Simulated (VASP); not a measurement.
These are PBE GGA, VASP's PBE PAW potentials (set 64) (plane waves; VASP) values and carry that method's errors.

VASP input:

### INCAR
```
! general
SYSTEM  = Ga36S36
PREC    = Normal
ENCUT   = 400
LREAL   = Auto
LASPH   = .True.
SYMPREC = 1E-4

! electronic loop
EDIFF   = 1E-5
NELM    = 100
NELMIN  = 4
ALGO    = Fast
LMAXMIX = 4

! smearing
ISMEAR  = 0
SIGMA   = 0.05

! functional
GGA     = PE

! ions
IBRION  = 2
NSW     = 20
ISIF    = 2
EDIFFG  = -0.03

! output
LWAVE   = .True.
LCHARG  = .False.
```

POSCAR:
```
Ga36S36
1
   10.9290580773     0.0000000000     0.0000000000
   -5.4645290388     9.4648426146     0.0000000000
    0.0000000000     0.0000000000    17.4186027755
Ga S
36 36
Direct
  0.1111110000   0.2222220000   0.3264500000
  0.2222220000   0.1111110000   0.6735500000
  0.2222220000   0.1111110000   0.8264500000
  0.1111110000   0.2222220000   0.1735500000
  0.1111110000   0.5555560000   0.3264500000
  0.2222220000   0.4444440000   0.6735500000
  0.2222220000   0.4444440000   0.8264500000
  0.1111110000   0.5555560000   0.1735500000
  0.1111110000   0.8888890000   0.3264500000
  0.2222220000   0.7777780000   0.6735500000
  0.2222220000   0.7777780000   0.8264500000
  0.1111110000   0.8888890000   0.1735500000
  0.4444440000   0.2222220000   0.3264500000
  0.5555560000   0.1111110000   0.6735500000
  0.5555560000   0.1111110000   0.8264500000
  0.4444440000   0.2222220000   0.1735500000
  0.4444440000   0.5555560000   0.3264500000
  0.5555560000   0.4444440000   0.6735500000
  0.5555560000   0.4444440000   0.8264500000
  0.4444440000   0.5555560000   0.1735500000
  0.4444440000   0.8888890000   0.3264500000
  0.5555560000   0.7777780000   0.6735500000
  0.5555560000   0.7777780000   0.8264500000
  0.4444440000   0.8888890000   0.1735500000
  0.7777780000   0.2222220000   0.3264500000
  0.8888890000   0.1111110000   0.6735500000
  0.8888890000   0.1111110000   0.8264500000
  0.7777780000   0.2222220000   0.1735500000
  0.7777780000   0.5555560000   0.3264500000
  0.8888890000   0.4444440000   0.6735500000
  0.8888890000   0.4444440000   0.8264500000
  0.7777780000   0.5555560000   0.1735500000
  0.7777780000   0.8888890000   0.3264500000
  0.8888890000   0.7777780000   0.6735500000
  0.8888890000   0.7777780000   0.8264500000
  0.7777780000   0.8888890000   0.1735500000
  0.1111110000   0.2222220000   0.8931500000
  0.2222220000   0.1111110000   0.1068500000
  0.2222220000   0.1111110000   0.3931500000
  0.1111110000   0.2222220000   0.6068500000
  0.1111110000   0.5555560000   0.8931500000
  0.2222220000   0.4444440000   0.1068500000
  0.2222220000   0.4444440000   0.3931500000
  0.1111110000   0.5555560000   0.6068500000
  0.1111110000   0.8888890000   0.8931500000
  0.2222220000   0.7777780000   0.1068500000
  0.2222220000   0.7777780000   0.3931500000
  0.1111110000   0.8888890000   0.6068500000
  0.4444440000   0.2222220000   0.8931500000
  0.5555560000   0.1111110000   0.1068500000
  0.5555560000   0.1111110000   0.3931500000
  0.4444440000   0.2222220000   0.6068500000
  0.4444440000   0.5555560000   0.8931500000
  0.5555560000   0.4444440000   0.1068500000
  0.5555560000   0.4444440000   0.3931500000
  0.4444440000   0.5555560000   0.6068500000
  0.4444440000   0.8888890000   0.8931500000
  0.5555560000   0.7777780000   0.1068500000
  0.5555560000   0.7777780000   0.3931500000
  0.4444440000   0.8888890000   0.6068500000
  0.7777780000   0.2222220000   0.8931500000
  0.8888890000   0.1111110000   0.1068500000
  0.8888890000   0.1111110000   0.3931500000
  0.7777780000   0.2222220000   0.6068500000
  0.7777780000   0.5555560000   0.8931500000
  0.8888890000   0.4444440000   0.1068500000
  0.8888890000   0.4444440000   0.3931500000
  0.7777780000   0.5555560000   0.6068500000
  0.7777780000   0.8888890000   0.8931500000
  0.8888890000   0.7777780000   0.1068500000
  0.8888890000   0.7777780000   0.3931500000
  0.7777780000   0.8888890000   0.6068500000
```

File KPOINTS:
```
Automatic mesh
0
gamma
1 1 1
0 0 0
```

POTCAR, in this order: Ga S (PBE.64 set). Program: vasp_gam.

Output

**OSZICAR**
```
...
RMM:   7    -0.291849340332E+03    0.11406E-02   -0.12230E-03   425   0.727E-02    0.256E-01
RMM:   8    -0.291848466873E+03    0.87346E-03   -0.79162E-04   407   0.416E-02    0.188E-01
RMM:   9    -0.291847629354E+03    0.83752E-03   -0.77199E-03   502   0.869E-02    0.911E-02
RMM:  10    -0.291847632354E+03   -0.30003E-05   -0.15643E-04   403   0.291E-02    0.763E-02
RMM:  11    -0.291847691594E+03   -0.59241E-04   -0.16056E-04   390   0.170E-02    0.107E-01
RMM:  12    -0.291847635761E+03    0.55833E-04   -0.68858E-05   351   0.133E-02    0.372E-02
RMM:  13    -0.291847615864E+03    0.19897E-04   -0.13976E-04   369   0.116E-02    0.909E-03
RMM:  14    -0.291847617040E+03   -0.11761E-05   -0.69427E-06   234   0.511E-03
   2 F= -.29184762E+03 E0= -.29184762E+03  d E =-.792569E+00
       N       E                     dE             d eps       ncg     rms          rms(c)
DAV:   1    -0.291211036942E+03    0.63658E+00   -0.37250E+02   408   0.304E+01    0.185E+01
RMM:   2    -0.292863305268E+03   -0.16523E+01   -0.19286E+01   400   0.882E+00    0.128E+00
RMM:   3    -0.293236195851E+03   -0.37289E+00   -0.36981E+00   430   0.416E+00    0.499E+00
RMM:   4    -0.293246242583E+03   -0.10047E-01   -0.49078E-01   439   0.156E+00    0.420E+00
RMM:   5    -0.293200866944E+03    0.45376E-01   -0.36978E-01   400   0.936E-01    0.847E-01
RMM:   6    -0.293231030540E+03   -0.30164E-01   -0.17956E-01   400   0.632E-01    0.101E+00
RMM:   7    -0.293207202063E+03    0.23828E-01   -0.26731E-02   400   0.300E-01    0.774E-01
RMM:   8    -0.293202310069E+03    0.48920E-02   -0.68381E-02   416   0.308E-01    0.228E-01
RMM:   9    -0.293202729316E+03   -0.41925E-03   -0.53345E-03   400   0.163E-01    0.264E-01
RMM:  10    -0.293202777042E+03   -0.47726E-04   -0.19255E-03   487   0.834E-02    0.206E-02
RMM:  11    -0.293202792504E+03   -0.15462E-04   -0.26520E-04   402   0.254E-02    0.239E-02
RMM:  12    -0.293202789267E+03    0.32369E-05   -0.73246E-05   350   0.126E-02
   3 F= -.29320279E+03 E0= -.29320279E+03  d E =-.214774E+01
       N       E                     dE             d eps       ncg     rms          rms(c)
DAV:   1    -0.293044792029E+03    0.15800E+00   -0.53312E+01   424   0.115E+01    0.455E+00
RMM:   2    -0.293277683654E+03   -0.23289E+00   -0.27243E+00   400   0.332E+00    0.506E-01
RMM:   3    -0.293329770337E+03   -0.52087E-01   -0.51759E-01   425   0.156E+00    0.128E+00
RMM:   4    -0.293331271696E+03   -0.15014E-02   -0.74003E-02   431   0.607E-01    0.105E+00
RMM:   5    -0.293325142518E+03    0.61292E-02   -0.54520E-02   400   0.360E-01    0.194E-01
RMM:   6    -0.293329093143E+03   -0.39506E-02   -0.23542E-02   400   0.236E-01    0.303E-01
RMM:   7    -0.293327813579E+03    0.12796E-02   -0.19996E-03   423   0.104E-01    0.284E-01
RMM:   8    -0.293327773120E+03    0.40459E-04   -0.64210E-04   417   0.458E-02    0.272E-01
RMM:   9    -0.293326183463E+03    0.15897E-02   -0.17986E-03   423   0.540E-02    0.175E-01
RMM:  10    -0.293326623455E+03   -0.43999E-03   -0.11302E-03   412   0.545E-02    0.344E-01
RMM:  11    -0.293325412855E+03    0.12106E-02   -0.50553E-03   501   0.682E-02    0.842E-02
RMM:  12    -0.293325407650E+03    0.52050E-05   -0.86695E-04   440   0.336E-02    0.970E-02
RMM:  13    -0.293325394889E+03    0.12761E-04   -0.12421E-04   354   0.173E-02    0.320E-02
RMM:  14    -0.293325414532E+03   -0.19643E-04   -0.96511E-05   338   0.122E-02    0.357E-02
RMM:  15    -0.293325486215E+03   -0.71683E-04   -0.24870E-04   397   0.147E-02    0.739E-02
RMM:  16    -0.293325412054E+03    0.74161E-04   -0.12117E-04   359   0.117E-02    0.466E-02
RMM:  17    -0.293325396047E+03    0.16008E-04   -0.74326E-05   343   0.915E-03    0.323E-02
RMM:  18    -0.293325392861E+03    0.31852E-05   -0.17073E-05   236   0.551E-03
   4 F= -.29332539E+03 E0= -.29332539E+03  d E =-.227034E+01
       N       E                     dE             d eps       ncg     rms          rms(c)
DAV:   1    -0.293614512088E+03   -0.28912E+00   -0.22627E+01   400   0.764E+00    0.261E+00
RMM:   2    -0.293736556126E+03   -0.12204E+00   -0.15232E+00   400   0.244E+00    0.720E-01
RMM:   3    -0.293769809213E+03   -0.33253E-01   -0.32925E-01   455   0.109E+00    0.924E-01
RMM:   4    -0.293763925356E+03    0.58839E-02   -0.41071E-02   406   0.412E-01    0.481E-01
RMM:   5    -0.293769107767E+03   -0.51824E-02   -0.50160E-02   400   0.310E-01    0.273E-01
RMM:   6    -0.293767353597E+03    0.17542E-02   -0.40666E-03   407   0.149E-01    0.240E-01
RMM:   7    -0.293765339941E+03    0.20137E-02   -0.25565E-02   493   0.164E-01    0.130E-01
RMM:   8    -0.293764974351E+03    0.36559E-03   -0.33553E-03   400   0.787E-02    0.851E-02
RMM:   9    -0.293765004632E+03   -0.30281E-04   -0.37662E-04   427   0.354E-02    0.321E-02
RMM:  10    -0.293765009429E+03   -0.47964E-05   -0.56801E-05   322   0.127E-02
   5 F= -.29376501E+03 E0= -.29376501E+03  d E =-.439617E+00
       N       E                     dE             d eps       ncg     rms          rms(c)
DAV:   1    -0.293768410796E+03   -0.34062E-02   -0.33756E-01   432   0.936E-01    0.311E-01
RMM:   2    -0.293770346757E+03   -0.19360E-02   -0.24170E-02   400   0.304E-01    0.864E-02
RMM:   3    -0.293770876567E+03   -0.52981E-03   -0.52861E-03   465   0.135E-01    0.108E-01
RMM:   4    -0.293770769027E+03    0.10754E-03   -0.66067E-04   402   0.509E-02    0.531E-02
RMM:   5    -0.293770841887E+03   -0.72860E-04   -0.75505E-04   400   0.390E-02    0.327E-02
RMM:   6    -0.293770831677E+03    0.10210E-04   -0.68317E-05   359   0.193E-02    0.320E-02
RMM:   7    -0.293770806297E+03    0.25380E-04   -0.23359E-05   247   0.938E-03    0.238E-02
RMM:   8    -0.293770791927E+03    0.14370E-04   -0.16781E-04   401   0.127E-02    0.102E-02
RMM:   9    -0.293770792016E+03   -0.89531E-07   -0.43663E-06   228   0.454E-03
   6 F= -.29377079E+03 E0= -.29377079E+03  d E =-.445399E+00
       N       E                     dE             d eps       ncg     rms          rms(c)
DAV:   1    -0.293770815123E+03   -0.23196E-04   -0.11243E-02   416   0.171E-01    0.529E-02
RMM:   2    -0.293770879299E+03   -0.64176E-04   -0.79605E-04   400   0.552E-02    0.168E-02
RMM:   3    -0.293770897947E+03   -0.18648E-04   -0.18537E-04   439   0.249E-02    0.198E-02
RMM:   4    -0.293770892456E+03    0.54903E-05   -0.22323E-05   229   0.948E-03
   7 F= -.29377089E+03 E0= -.29377089E+03  d E =-.445500E+00
       N       E                     dE             d eps       ncg     rms          rms(c)
DAV:   1    -0.293772466026E+03   -0.15681E-02   -0.26871E-01   432   0.819E-01    0.244E-01
RMM:   2    -0.293773604722E+03   -0.11387E-02   -0.13573E-02   400   0.235E-01    0.383E-02
RMM:   3    -0.293773814059E+03   -0.20934E-03   -0.23160E-03   411   0.109E-01    0.668E-02
RMM:   4    -0.293773824479E+03   -0.10420E-04   -0.43406E-04   437   0.465E-02    0.556E-02
RMM:   5    -0.293773826784E+03   -0.23051E-05   -0.45031E-04   400   0.298E-02    0.284E-02
RMM:   6    -0.293773809768E+03    0.17016E-04   -0.40416E-05   326   0.144E-02    0.155E-02
RMM:   7    -0.293773814242E+03   -0.44741E-05   -0.10955E-05   233   0.641E-03
   8 F= -.29377381E+03 E0= -.29377381E+03  d E =-.292179E-02
       N       E                     dE             d eps       ncg     rms          rms(c)
DAV:   1    -0.293762602364E+03    0.11207E-01   -0.23904E+00   416   0.245E+00    0.718E-01
RMM:   2    -0.293772958724E+03   -0.10356E-01   -0.12431E-01   400   0.705E-01    0.115E-01
RMM:   3    -0.293775260603E+03   -0.23019E-02   -0.23454E-02   430   0.332E-01    0.214E-01
RMM:   4    -0.293775292409E+03   -0.31806E-04   -0.36168E-03   435   0.134E-01    0.173E-01
RMM:   5    -0.293775057574E+03    0.23484E-03   -0.18732E-03   400   0.716E-02    0.517E-02
RMM:   6    -0.293775084736E+03   -0.27162E-04   -0.40009E-04   450   0.388E-02    0.396E-02
RMM:   7    -0.293775080395E+03    0.43414E-05   -0.54062E-05   305   0.130E-02
   9 F= -.29377508E+03 E0= -.29377508E+03  d E =-.418794E-02
```

OUTCAR:
```
------------------------ aborting loop because EDIFF is reached ----------------------------------------
  FORCE on cell =-STRESS in cart. coord.  units (eV):
  Direction    XX          YY          ZZ          XY          YZ          ZX
  --------------------------------------------------------------------------------------
  Total       20.8462747     20.8462777      0.7575730     -0.0000000      0.0000000      0.0000000
  in kB       18.5365793     18.5365820      0.6736365     -0.0000000      0.0000000      0.0000000
  external PRESSURE =      12.5822659 kB  Pullay stress =       0.0000000 kB
  volume of cell :     1801.81
      direct lattice vectors                 reciprocal lattice vectors
    10.929058077  0.000000000  0.000000000     0.091499194  0.052827080  0.000000000
    -5.464529039  9.464842615  0.000000000     0.000000000  0.105654160  0.000000000
     0.000000000  0.000000000 17.418602775     0.000000000  0.000000000  0.057409886
  FREE ENERGIE OF THE ION-ELECTRON SYSTEM (eV)
  ---------------------------------------------------
  free  energy   TOTEN  =      -293.7750803948 eV

  energy  without entropy=     -293.7750803948  energy(sigma->0) =     -293.77508039

 reached required accuracy - stopping structural energy minimisation
```
(Selected blocks of OUTCAR.)

CONTCAR:
```
Ga36S36
   1.00000000000000
    10.9290580773000006    0.0000000000000000    0.0000000000000000
    -5.4645290388000003    9.4648426146000002    0.0000000000000000
     0.0000000000000000    0.0000000000000000   17.4186027754999984
  Ga              S
    36    36
Direct
     0.1111110000000011    0.2222220000000021    0.3207235359792543
     0.2222220000000021    0.1111110000000011    0.6792764640207457
     0.2222220000000021    0.1111110000000011    0.8207235359792543
     0.1111110000000011    0.2222220000000021    0.1792764640207457
     0.1111110000000011    0.5555560000000028    0.3207235359792543
     0.2222220000000021    0.4444439999999972    0.6792764640207457
     0.2222220000000021    0.4444439999999972    0.8207235359792543
     0.1111110000000011    0.5555560000000028    0.1792764640207457
     0.1111110000000011    0.8888889999999989    0.3207235359792543
     0.2222220000000021    0.7777779999999979    0.6792764640207457
     0.2222220000000021    0.7777779999999979    0.8207235359792543
     0.1111110000000011    0.8888889999999989    0.1792764640207457
     0.4444439999999972    0.2222220000000021    0.3207235359792543
     0.5555560000000028    0.1111110000000011    0.6792764640207457
     0.5555560000000028    0.1111110000000011    0.8207235359792543
     0.4444439999999972    0.2222220000000021    0.1792764640207457
     0.4444439999999972    0.5555560000000028    0.3207235359792543
     0.5555560000000028    0.4444439999999972    0.6792764640207457
     0.5555560000000028    0.4444439999999972    0.8207235359792543
     0.4444439999999972    0.5555560000000028    0.1792764640207457
     0.4444439999999972    0.8888889999999989    0.3207235359792543
     0.5555560000000028    0.7777779999999979    0.6792764640207457
     0.5555560000000028    0.7777779999999979    0.8207235359792543
     0.4444439999999972    0.8888889999999989    0.1792764640207457
     0.7777779999999979    0.2222220000000021    0.3207235359792543
     0.8888889999999989    0.1111110000000011    0.6792764640207457
     0.8888889999999989    0.1111110000000011    0.8207235359792543
     0.7777779999999979    0.2222220000000021    0.1792764640207457
     0.7777779999999979    0.5555560000000028    0.3207235359792543
     0.8888889999999989    0.4444439999999972    0.6792764640207457
     0.8888889999999989    0.4444439999999972    0.8207235359792543
     0.7777779999999979    0.5555560000000028    0.1792764640207457
     0.7777779999999979    0.8888889999999989    0.3207235359792543
     0.8888889999999989    0.7777779999999979    0.6792764640207457
     0.8888889999999989    0.7777779999999979    0.8207235359792543
     0.7777779999999979    0.8888889999999989    0.1792764640207457
     0.1111110000000011    0.2222220000000021    0.8831145721339390
     0.2222220000000021    0.1111110000000011    0.1168854278660610
     0.2222220000000021    0.1111110000000011    0.3831145721339391
     0.1111110000000011    0.2222220000000021    0.6168854278660609
     0.1111110000000011    0.5555560000000028    0.8831145721339390
     0.2222220000000021    0.4444439999999972    0.1168854278660610
     0.2222220000000021    0.4444439999999972    0.3831145721339391
     0.1111110000000011    0.5555560000000028    0.6168854278660609
     0.1111110000000011    0.8888889999999989    0.8831145721339390
     0.2222220000000021    0.7777779999999979    0.1168854278660610
     0.2222220000000021    0.7777779999999979    0.3831145721339391
     0.1111110000000011    0.8888889999999989    0.6168854278660609
     0.4444439999999972    0.2222220000000021    0.8831145721339390
     0.5555560000000028    0.1111110000000011    0.1168854278660610
     0.5555560000000028    0.1111110000000011    0.3831145721339391
     0.4444439999999972    0.2222220000000021    0.6168854278660609
     0.4444439999999972    0.5555560000000028    0.8831145721339390
     0.5555560000000028    0.4444439999999972    0.1168854278660610
     0.5555560000000028    0.4444439999999972    0.3831145721339391
     0.4444439999999972    0.5555560000000028    0.6168854278660609
     0.4444439999999972    0.8888889999999989    0.8831145721339390
     0.5555560000000028    0.7777779999999979    0.1168854278660610
     0.5555560000000028    0.7777779999999979    0.3831145721339391
     0.4444439999999972    0.8888889999999989    0.6168854278660609
     0.7777779999999979    0.2222220000000021    0.8831145721339390
     0.8888889999999989    0.1111110000000011    0.1168854278660610
     0.8888889999999989    0.1111110000000011    0.3831145721339391
     0.7777779999999979    0.2222220000000021    0.6168854278660609
     0.7777779999999979    0.5555560000000028    0.8831145721339390
     0.8888889999999989    0.4444439999999972    0.1168854278660610
     0.8888889999999989    0.4444439999999972    0.3831145721339391
     0.7777779999999979    0.5555560000000028    0.6168854278660609
     0.7777779999999979    0.8888889999999989    0.8831145721339391
     0.8888889999999989    0.7777779999999979    0.1168854278660610
     0.8888889999999989    0.7777779999999979    0.3831145721339391
     0.7777779999999979    0.8888889999999989    0.6168854278660609
```

The supercell is sampled at Γ alone, which is coarse: total energies, pressure and levels can be off, energies of defects by several tenths of an eV.

The cell is a supercell, built from a database entry that may be metastable or hypothetical.
